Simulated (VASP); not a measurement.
Computed with TPSS meta-GGA, VASP's PBE PAW potentials (set 64) (plane waves; VASP).

The input files of a VASP run:

### POSCAR
```
Sb
1
    3.8983660000    -2.1337270000     0.0000000000
    3.8983660000     2.1337270000     0.0000000000
    2.7423330000     0.0000000000     3.5854510000
Sb
2
Direct
  0.2335000000   0.2335000000   0.2335000000
  0.7760240000   0.7760240000   0.7665000000
```

**KPOINTS**
```
Automatic
0
G
 9 9 9
0 0 0
```

### INCAR
```
ALGO=Normal   # blocked Davidson
LMIXTAU=.TRUE.
LCHARG=.FALSE.
LMAXMIX=4
ISMEAR=1
LREAL=.FALSE.   # projection in real space or not
EDIFF=1E-6   # SCF stop (eV)
NELM=100   # most electronic steps
ISIF=2   # forces and stress, cell fixed
METAGGA=TPSS
SYSTEM=Sb
SIGMA=0.1
PREC=Accurate
ENCUT=400
LWAVE=.FALSE.
LASPH=.TRUE.
```

POTCAR, in this order: Sb (PBE.64 set). Program: vasp_std.

Unless said otherwise, spin-orbit coupling is left out, though it shifts the bands of the heavy elements here.

Q: What does the run give for the energy per atom (σ→0), pressure, largest force, band gap (on the k-mesh)?

A: 
The energy per atom (σ→0) comes out as -12.097 eV/atom. The band gap (on the k-mesh) is none (metal, semimetal or under 0.01 eV), the pressure is 3.70 GPa and the largest force is 0.01286 Ha/bohr.

### OSZICAR
```
...
DAV:  10    -0.241936136975E+02   -0.11601E-02   -0.28839E-03  3794   0.636E-01    0.351E-02
DAV:  11    -0.241932686810E+02    0.34502E-03   -0.20472E-03  3762   0.563E-01    0.363E-02
DAV:  12    -0.241942192777E+02   -0.95060E-03   -0.50084E-04  3704   0.299E-01    0.130E-02
DAV:  13    -0.241942342209E+02   -0.14943E-04   -0.14256E-05  4241   0.371E-02    0.593E-03
DAV:  14    -0.241942422589E+02   -0.80381E-05   -0.56280E-06  3772   0.348E-02    0.416E-03
DAV:  15    -0.241942436144E+02   -0.13555E-05   -0.12456E-06  2656   0.145E-02    0.677E-04
DAV:  16    -0.241942444111E+02   -0.79667E-06   -0.48342E-07  1854   0.109E-02
   1 F= -.24194244E+02 E0= -.24194219E+02  d E =-.764350E-04
```

The crystal is Sb in a distorted a7 structure: the cell is slightly strained and one atom is shifted off its symmetric site, which lowers the space group to C2/m. The force and pressure are those of this distorted crystal, not of Sb at equilibrium. The cell was not relaxed at this level. The run is one of a series of settings (GGA removed, LMIXTAU = .TRUE., METAGGA = TPSS against the base run), some of them coarse on purpose.
